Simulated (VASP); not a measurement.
Method: LDA (Ceperley-Alder, Perdew-Zunger), VASP's LDA PAW potentials (set 64) (plane waves; VASP).

The input files of a VASP run:

**KPOINTS**
```
Regular mesh
0
gamma
7 7 7
0 0 0
```

### INCAR
```
PREC = Accurate
LWAVE = .FALSE.
LREAL = .FALSE.   # projection in real space or not
IBRION = 8   # DFPT with symmetry
EDIFF = 1E-8   # SCF stop (eV)
NSW = 1   # most ionic steps
SIGMA = 0.01   # width (eV)
ISMEAR = 0
ALGO = Normal   # blocked Davidson
ENCUT = 520
LEPSILON = .TRUE.
NELM = 100   # most electronic steps
SYSTEM = Li2S
LCHARG = .FALSE.
LASPH = .TRUE.   # aspherical one-centre terms
```

File POSCAR:
```
Li2S
1
    0.0000000000     2.7838676785     2.7838676785
    2.7838676785     0.0000000000     2.7838676785
    2.7838676785     2.7838676785     0.0000000000
Li S
2 1
Direct
  0.2500000000   0.2500000000   0.2500000000
  0.7500000000   0.7500000000   0.7500000000
  0.0000000000   0.0000000000   0.0000000000
```

POTCAR, in this order: Li_sv S (LDA.64 set). Program: vasp_std.

Output

File OUTCAR:
```
 ion  position               nearest neighbor table
   1  0.250  0.250  0.250-   3 2.41   3 2.41   3 2.41   3 2.41
   2  0.750  0.750  0.750-   3 2.41   3 2.41   3 2.41   3 2.41
   3  0.000  0.000  0.000-   2 2.41   2 2.41   2 2.41   1 2.41   2 2.41   1 2.41   1 2.41   1 2.41
  LATTYP: Found a face centered cubic cell.
 ALAT       =     5.5677353570
 Subroutine PRICEL returns:
 Original cell was already a primitive cell.
 Subroutine GETGRP returns: Found 48 space group operations
The static configuration has the point symmetry O_h .
The dynamic configuration has the point symmetry O_h .
 Subroutine INISYM returns: Found 48 space group operations
 Subroutine IBZKPT returns following result:
 Found     20 irreducible k-points:

 Following reciprocal coordinates:
            Coordinates               Weight
  0.000000  0.000000  0.000000      1.000000
  0.142857  0.000000  0.000000      8.000000
  0.285714  0.000000  0.000000      8.000000
  0.428571  0.000000  0.000000      8.000000
  0.142857  0.142857  0.000000      6.000000
  0.285714  0.142857  0.000000     24.000000
  0.428571  0.142857  0.000000     24.000000
 -0.428571  0.142857  0.000000     24.000000
 -0.285714  0.142857  0.000000     24.000000
 -0.142857  0.142857  0.000000     12.000000
  0.285714  0.285714  0.000000      6.000000
  0.428571  0.285714  0.000000     24.000000
 -0.428571  0.285714  0.000000     24.000000
 -0.285714  0.285714  0.000000     12.000000
  0.428571  0.428571  0.000000      6.000000
 -0.428571  0.428571  0.000000     12.000000
  0.428571  0.285714  0.142857     24.000000
 -0.428571  0.285714  0.142857     48.000000
 -0.428571  0.428571  0.142857     24.000000
 -0.285714  0.428571  0.142857     24.000000
 Subroutine IBZKPT_HF returns following result:
   k-points           NKPTS =     20   k-points in BZ     NKDIM =     20   number of bands    NBANDS=     10
   number of dos      NEDOS =    301   number of ions     NIONS =      3
...
```

OSZICAR:
```
...
RMM:   8    -0.395401746355E+00   -0.64523E-04   -0.50541E-04  1882   0.545E-02    0.640E-03
RMM:   9    -0.395434745416E+00   -0.32999E-04   -0.31225E-04  1905   0.293E-02    0.820E-04
RMM:  10    -0.395436611093E+00   -0.18657E-05   -0.17312E-04  2076   0.136E-02    0.923E-04
RMM:  11    -0.395433191785E+00    0.34193E-05   -0.79388E-05  1966   0.653E-03    0.162E-03
RMM:  12    -0.395435397340E+00   -0.22056E-05   -0.53716E-05  1799   0.461E-03    0.620E-04
RMM:  13    -0.395439615466E+00   -0.42181E-05   -0.13220E-05  1861   0.260E-03    0.109E-03
RMM:  14    -0.395439384656E+00    0.23081E-06   -0.17778E-05  1892   0.133E-03    0.784E-04
RMM:  15    -0.395439106775E+00    0.27788E-06   -0.30874E-06  1755   0.112E-03    0.340E-04
RMM:  16    -0.395438730648E+00    0.37613E-06   -0.69748E-06  1793   0.710E-04    0.670E-05
RMM:  17    -0.395438633819E+00    0.96829E-07   -0.13774E-06  1756   0.361E-04    0.234E-05
RMM:  18    -0.395438484032E+00    0.14979E-06   -0.28990E-06  1674   0.210E-04    0.343E-05
RMM:  19    -0.395438503781E+00   -0.19749E-07   -0.46536E-07  1214   0.133E-04    0.187E-05
RMM:  20    -0.395438496374E+00    0.74076E-08   -0.11651E-06  1143   0.102E-04    0.129E-05
RMM:  21    -0.395438518459E+00   -0.22085E-07   -0.10581E-07   986   0.822E-05    0.536E-06
 Linear response to external field, progress :
  Direction:   3
       N       E                     dE             d eps       ncg     rms          rms(c)
RMM:   1    -0.380638848420E+00   -0.38064E+00   -0.12695E+00  1614   0.487E+00
RMM:   2    -0.418327525190E+00   -0.37689E-01   -0.96922E-02  1752   0.141E+00    0.135E+00
RMM:   3    -0.375227972659E+00    0.43100E-01   -0.90313E-02  1660   0.140E+00    0.677E-01
RMM:   4    -0.383463910052E+00   -0.82359E-02   -0.44841E-02  1737   0.994E-01    0.208E-01
RMM:   5    -0.394161672097E+00   -0.10698E-01   -0.79794E-03  1843   0.459E-01    0.413E-02
RMM:   6    -0.395114440549E+00   -0.95277E-03   -0.28274E-03  1849   0.207E-01    0.243E-02
RMM:   7    -0.395336856540E+00   -0.22242E-03   -0.14533E-03  1848   0.112E-01    0.705E-03
RMM:   8    -0.395401811203E+00   -0.64955E-04   -0.67142E-04  1880   0.542E-02    0.632E-03
RMM:   9    -0.395434517519E+00   -0.32706E-04   -0.40446E-04  1901   0.292E-02    0.718E-04
RMM:  10    -0.395436523086E+00   -0.20056E-05   -0.27110E-04  2080   0.137E-02    0.105E-03
RMM:  11    -0.395431597118E+00    0.49260E-05   -0.88645E-05  1964   0.653E-03    0.183E-03
RMM:  12    -0.395436174005E+00   -0.45769E-05   -0.73199E-05  1772   0.498E-03    0.756E-04
RMM:  13    -0.395443617482E+00   -0.74435E-05   -0.62488E-06  1779   0.366E-03    0.240E-03
RMM:  14    -0.395442951765E+00    0.66572E-06   -0.20956E-05  1840   0.166E-03    0.185E-03
RMM:  15    -0.395440854290E+00    0.20975E-05   -0.19698E-06  1745   0.193E-03    0.772E-04
RMM:  16    -0.395439116166E+00    0.17381E-05   -0.10639E-05  1814   0.115E-03    0.161E-04
RMM:  17    -0.395438818917E+00    0.29725E-06   -0.17797E-07  1770   0.488E-04    0.872E-05
RMM:  18    -0.395438461928E+00    0.35699E-06   -0.46595E-06  1792   0.310E-04    0.428E-05
RMM:  19    -0.395438518810E+00   -0.56882E-07    0.28480E-07  1546   0.167E-04    0.132E-05
RMM:  20    -0.395438480607E+00    0.38203E-07   -0.19059E-06  1147   0.104E-04    0.203E-05
RMM:  21    -0.395438512452E+00   -0.31845E-07    0.29212E-07  1054   0.836E-05    0.723E-06
 Linear response DOF=           2
 Linear response progress:
  Degree of freedom:   1/  2
       N       E                     dE             d eps       ncg     rms          rms(c)
RMM:   1    -0.171203627095E+00   -0.17120E+00    0.36053E+00  1557   0.284E+01
RMM:   2    -0.176695472198E+00   -0.54918E-02   -0.22953E-02  2399   0.158E+00    0.602E-02
RMM:   3    -0.177040139743E+00   -0.34467E-03   -0.47853E-03  3033   0.634E-01    0.268E-02
RMM:   4    -0.177070906083E+00   -0.30766E-04   -0.11830E-03  3226   0.305E-01    0.613E-03
RMM:   5    -0.177078665627E+00   -0.77595E-05   -0.33533E-04  3265   0.702E-02    0.274E-03
RMM:   6    -0.177099854667E+00   -0.21189E-04   -0.25779E-04  3238   0.385E-02    0.111E-03
RMM:   7    -0.177102263761E+00   -0.24091E-05   -0.17991E-04  3355   0.274E-02    0.453E-04
RMM:   8    -0.177103859058E+00   -0.15953E-05   -0.12034E-04  3157   0.225E-02    0.144E-04
RMM:   9    -0.177106640711E+00   -0.27817E-05   -0.13014E-04  3287   0.203E-02    0.764E-05
RMM:  10    -0.177107764171E+00   -0.11235E-05   -0.12587E-04  3398   0.190E-02    0.428E-05
RMM:  11    -0.177109550135E+00   -0.17860E-05   -0.12618E-04  3150   0.180E-02    0.485E-05
RMM:  12    -0.177110410443E+00   -0.86031E-06   -0.12519E-04  3293   0.173E-02    0.433E-05
RMM:  13    -0.177109602683E+00    0.80776E-06   -0.12473E-04  3078   0.167E-02    0.137E-04
RMM:  14    -0.177112092065E+00   -0.24894E-05   -0.12346E-04  2962   0.162E-02    0.918E-05
RMM:  15    -0.177112588530E+00   -0.49647E-06   -0.12188E-04  3303   0.156E-02    0.126E-04
RMM:  16    -0.177113004793E+00   -0.41626E-06   -0.11962E-04  3203   0.152E-02    0.164E-04
RMM:  17    -0.177113748316E+00   -0.74352E-06   -0.11706E-04  3008   0.147E-02    0.179E-04
RMM:  18    -0.177114103498E+00   -0.35518E-06   -0.11416E-04  3156   0.143E-02    0.202E-04
RMM:  19    -0.177114229322E+00   -0.12582E-06   -0.10913E-04  3237   0.138E-02    0.231E-04
RMM:  20    -0.177114435963E+00   -0.20664E-06   -0.10686E-04  3031   0.134E-02    0.247E-04
RMM:  21    -0.177114541495E+00   -0.10553E-06   -0.10338E-04  3205   0.129E-02    0.279E-04
RMM:  22    -0.177114706875E+00   -0.16538E-06   -0.99726E-05  2881   0.124E-02    0.293E-04
RMM:  23    -0.177114695859E+00    0.11015E-07   -0.96415E-05  3002   0.120E-02    0.327E-04
RMM:  24    -0.177114753030E+00   -0.57171E-07   -0.91349E-05  2799   0.117E-02    0.338E-04
RMM:  25    -0.177114697219E+00    0.55811E-07   -0.92698E-05  3404   0.113E-02    0.380E-04
RMM:  26    -0.177114423902E+00    0.27332E-06   -0.86305E-05  3013   0.110E-02    0.397E-04
RMM:  27    -0.177114046775E+00    0.37713E-06   -0.81344E-05  3000   0.106E-02    0.418E-04
RMM:  28    -0.177114792301E+00   -0.74553E-06   -0.84969E-05  2563   0.103E-02    0.433E-04
 Linear response progress:
  Degree of freedom:   2/  2
       N       E                     dE             d eps       ncg     rms          rms(c)
RMM:   1    -0.105648278490E+00   -0.10565E+00    0.15681E-02  1801   0.219E+00
RMM:   2    -0.106632977315E+00   -0.98470E-03   -0.31904E-03  1671   0.407E-01    0.905E-02
RMM:   3    -0.107390808757E+00   -0.75783E-03   -0.98858E-04  1710   0.163E-01    0.488E-02
RMM:   4    -0.107997251614E+00   -0.60644E-03   -0.27989E-04  1768   0.923E-02    0.182E-02
RMM:   5    -0.108054917743E+00   -0.57666E-04   -0.43554E-05  1861   0.359E-02    0.146E-02
RMM:   6    -0.108079331339E+00   -0.24414E-04   -0.89384E-06  1888   0.144E-02    0.898E-04
RMM:   7    -0.108072804864E+00    0.65265E-05   -0.37843E-06  1923   0.533E-03    0.539E-04
RMM:   8    -0.108071993258E+00    0.81161E-06   -0.12771E-05  1981   0.245E-03    0.348E-04
RMM:   9    -0.108071756622E+00    0.23664E-06    0.69054E-06  2007   0.110E-03    0.166E-04
RMM:  10    -0.108071860407E+00   -0.10379E-06    0.26751E-09  2004   0.553E-04    0.604E-05
RMM:  11    -0.108071670747E+00    0.18966E-06    0.24043E-06  1969   0.280E-04    0.645E-05
RMM:  12    -0.108071590552E+00    0.80195E-07   -0.74283E-07  1989   0.161E-04    0.166E-05
RMM:  13    -0.108071631496E+00   -0.40944E-07    0.37225E-07  1964   0.887E-05    0.551E-06
RMM:  14    -0.108071620006E+00    0.11490E-07    0.80787E-08  1901   0.569E-05    0.554E-06
RMM:  15    -0.108071577502E+00    0.42504E-07    0.96242E-08  1765   0.381E-05    0.537E-06
RMM:  16    -0.108071581563E+00   -0.40613E-08   -0.68371E-08  1632   0.274E-05    0.197E-06
 Linear response finished
```

### OUTCAR
```
------------------------ aborting loop because EDIFF is reached ----------------------------------------

 HEAD OF MICROSCOPIC STATIC DIELECTRIC TENSOR (INDEPENDENT PARTICLE, excluding Hartree and local field effects)
 ------------------------------------------------------
           4.553974     0.000000     0.000000
           0.000000     4.553974     0.000000
          -0.000000    -0.000000     4.553974
 ------------------------------------------------------

 MACROSCOPIC STATIC DIELECTRIC TENSOR (including local field effects in DFT)
 ------------------------------------------------------
           4.023710     0.000000    -0.000000
           0.000000     4.023710    -0.000000
           0.000000     0.000000     4.023710
 ------------------------------------------------------

 PIEZOELECTRIC TENSOR (including local field effects)  for field in x, y, z        (e  Angst)
          XX          YY          ZZ          XY          YZ          ZX
  --------------------------------------------------------------------------------
  x     0.00000     0.00000     0.00000     0.00000     0.00000     0.00000
  y     0.00000     0.00000     0.00000     0.00000     0.00000     0.00000
  z     0.00000     0.00000     0.00000     0.00000     0.00000     0.00000

 PIEZOELECTRIC TENSOR (including local field effects)  for field in x, y, z        (C/m^2)
          XX          YY          ZZ          XY          YZ          ZX
  --------------------------------------------------------------------------------
  x     0.00000     0.00000     0.00000     0.00000     0.00000     0.00000
  y     0.00000     0.00000     0.00000     0.00000     0.00000     0.00000
  z     0.00000     0.00000     0.00000     0.00000     0.00000     0.00000

 BORN EFFECTIVE CHARGES (including local field effects) (in |e|, cummulative output)
 ---------------------------------------------------------------------------------
 ion    1
    1     0.91540     0.00000    -0.00000
    2    -0.00000     0.91540     0.00000
    3    -0.00000     0.00000     0.91540
 ion    2
    1     0.91540     0.00000    -0.00000
    2     0.00000     0.91540     0.00000
    3     0.00000     0.00000     0.91540
 ion    3
    1    -1.83080     0.00000     0.00000
    2     0.00000    -1.83080     0.00000
    3    -0.00000     0.00000    -1.83080

   1 f  =   12.275297 THz    77.127968 2PiTHz  409.459844 cm-1    50.766528 meV
             X         Y         Z           dx          dy          dz
      1.391934  1.391934  1.391934     0.171899   -0.685894   -0.000000
      4.175802  4.175802  4.175802    -0.171899    0.685894    0.000000
      0.000000  0.000000  0.000000     0.000000    0.000000    0.000000

   2 f  =   12.275297 THz    77.127968 2PiTHz  409.459844 cm-1    50.766528 meV
             X         Y         Z           dx          dy          dz
      1.391934  1.391934  1.391934     0.000000    0.000000    0.707107
      4.175802  4.175802  4.175802     0.000000    0.000000   -0.707107
      0.000000  0.000000  0.000000    -0.000000   -0.000000    0.000000

   3 f  =   12.275297 THz    77.127968 2PiTHz  409.459844 cm-1    50.766528 meV
             X         Y         Z           dx          dy          dz
      1.391934  1.391934  1.391934    -0.685894   -0.171899    0.000000
      4.175802  4.175802  4.175802     0.685894    0.171899   -0.000000
      0.000000  0.000000  0.000000     0.000000    0.000000    0.000000

   4 f  =   10.518448 THz    66.089357 2PiTHz  350.857656 cm-1    43.500786 meV
             X         Y         Z           dx          dy          dz
      1.391934  1.391934  1.391934    -0.541011   -0.228809    0.000000
      4.175802  4.175802  4.175802    -0.541011   -0.228809   -0.000000
      0.000000  0.000000  0.000000     0.512723    0.216845    0.000000

   5 f  =   10.518448 THz    66.089357 2PiTHz  350.857656 cm-1    43.500786 meV
             X         Y         Z           dx          dy          dz
      1.391934  1.391934  1.391934     0.228809   -0.541011    0.000000
      4.175802  4.175802  4.175802     0.228809   -0.541011    0.000000
      0.000000  0.000000  0.000000    -0.216845    0.512723    0.000000

   6 f  =   10.518448 THz    66.089357 2PiTHz  350.857656 cm-1    43.500786 meV
             X         Y         Z           dx          dy          dz
      1.391934  1.391934  1.391934    -0.000000   -0.000000   -0.587407
      4.175802  4.175802  4.175802    -0.000000   -0.000000   -0.587407
      0.000000  0.000000  0.000000    -0.000000    0.000000    0.556693

   7 f/i=    0.064912 THz     0.407854 2PiTHz    2.165231 cm-1     0.268454 meV
             X         Y         Z           dx          dy          dz
      1.391934  1.391934  1.391934    -0.022150    0.378031    0.107497
      4.175802  4.175802  4.175802    -0.022150    0.378031    0.107497
      0.000000  0.000000  0.000000    -0.046745    0.797774    0.226856

   8 f/i=    0.064912 THz     0.407854 2PiTHz    2.165231 cm-1     0.268454 meV
             X         Y         Z           dx          dy          dz
      1.391934  1.391934  1.391934     0.000071   -0.107664    0.378632
      4.175802  4.175802  4.175802     0.000071   -0.107664    0.378632
      0.000000  0.000000  0.000000     0.000150   -0.227208    0.799043

   9 f/i=    0.064912 THz     0.407854 2PiTHz    2.165231 cm-1     0.268454 meV
             X         Y         Z           dx          dy          dz
      1.391934  1.391934  1.391934    -0.393018   -0.021325   -0.005990
      4.175802  4.175802  4.175802    -0.393018   -0.021325   -0.005990
      0.000000  0.000000  0.000000    -0.829402   -0.045004   -0.012641

 MACROSCOPIC STATIC DIELECTRIC TENSOR IONIC CONTRIBUTION
 ------------------------------------------------------
           3.152288     0.000000     0.000000
           0.000000     3.152288     0.000000
           0.000000     0.000000     3.152288
 ------------------------------------------------------

 ELASTIC MODULI CONTR FROM IONIC RELAXATION (kBar)
 Direction    XX          YY          ZZ          XY          YZ          ZX
 --------------------------------------------------------------------------------
 XX          -0.0000      0.0000     -0.0000      0.0000      0.0000      0.0000
...
```
(Selected blocks of OUTCAR.)

The compound is Li2S in the antifluorite structure. It was relaxed first, which changed the volume by -8 %.
